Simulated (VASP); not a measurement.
Input of a VASP 6.6.1 run:

Contents of INCAR:

```
PREC = Accurate
ENCUT = 520
EDIFF = 1E-6
ISMEAR = 0
SIGMA = 0.01
LREAL = F
LASPH = T
NELM = 80
ALGO = Normal
ISIF = 2
LWAVE = F
LCHARG = F
GGA = PE
IBRION = 2
NSW = 60
EDIFFG = -0.01
```

KPOINTS

```
regular mesh
0
Gamma
  1 1 1
```

Contents of POSCAR:

```
ZnBr2
1.0
   11.0000000000      0.0000000000      0.0000000000
    0.0000000000     13.0000000000      0.0000000000
    0.0000000000      0.0000000000     11.0000000000
Br Zn
2 1
Direct
    0.5898590000      0.6453330000      0.5698560000
    0.4120830000      0.3594810000      0.4357150000
    0.4991730000      0.5020460000      0.5047270000
```

Potentials or basis: VASP PAW PBE potentials, release 64 (Br, Zn).

Command:

```bash
$ cat potpaw_PBE.64/Br/POTCAR potpaw_PBE.64/Zn/POTCAR > POTCAR
$ mpirun -np 1 vasp_gam > vasp.out
```

(1) What does it give for the energy gained by relaxing?

(2) What does it give for the gap between the frontier levels?

Answers

(1) 0.7 meV/atom.

(2) 4.52 eV.

The PBE relaxation behind this (3 atoms in its input) took 6.6 min (wall time) on one MPI rank of Intel Xeon Platinum 8559C (Emerald Rapids). The host was shared with other jobs.
